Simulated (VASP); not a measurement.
Cost and result of VASP (PAW) for the lattice constant a of TiCo (CsCl type). Static lattice. The cost counts the five points of the equation of state, each on the mesh and cut-off of its row, so the ratios hold those differences too. With PBE it took about 60 core-seconds. The timings are rough (shared machines, no repeats); factors under 2 mean little.

```json
[
 {"level": "LDA", "k-mesh": "13×13×13", "cut-off (eV)": "520", "lattice constant a (Å)": "2.900", "cost over PBE": "within a factor of 2"},
 {"level": "PBEsol", "k-mesh": "12×12×12", "cut-off (eV)": "520", "lattice constant a (Å)": "2.930", "cost over PBE": "within a factor of 2"},
 {"level": "PBE", "k-mesh": "12×12×12", "cut-off (eV)": "520", "lattice constant a (Å)": "2.969", "cost over PBE": "reference"},
 {"level": "r2SCAN", "k-mesh": "12×12×12", "cut-off (eV)": "520", "lattice constant a (Å)": "2.953", "cost over PBE": "about 4 times"},
 {"level": "SCAN", "k-mesh": "12×12×12", "cut-off (eV)": "520", "lattice constant a (Å)": "(withheld)", "cost over PBE": "(withheld)"}
]
```

Q: Fill in the missing entries.

A: 
- SCAN, lattice constant a (Å): 2.942
- SCAN, cost over PBE: about 5 times

Left out are levels that failed, ran on another kind of processor or have no fit band path; at most nine are shown.

The compound is TiCo in the CsCl type structure.
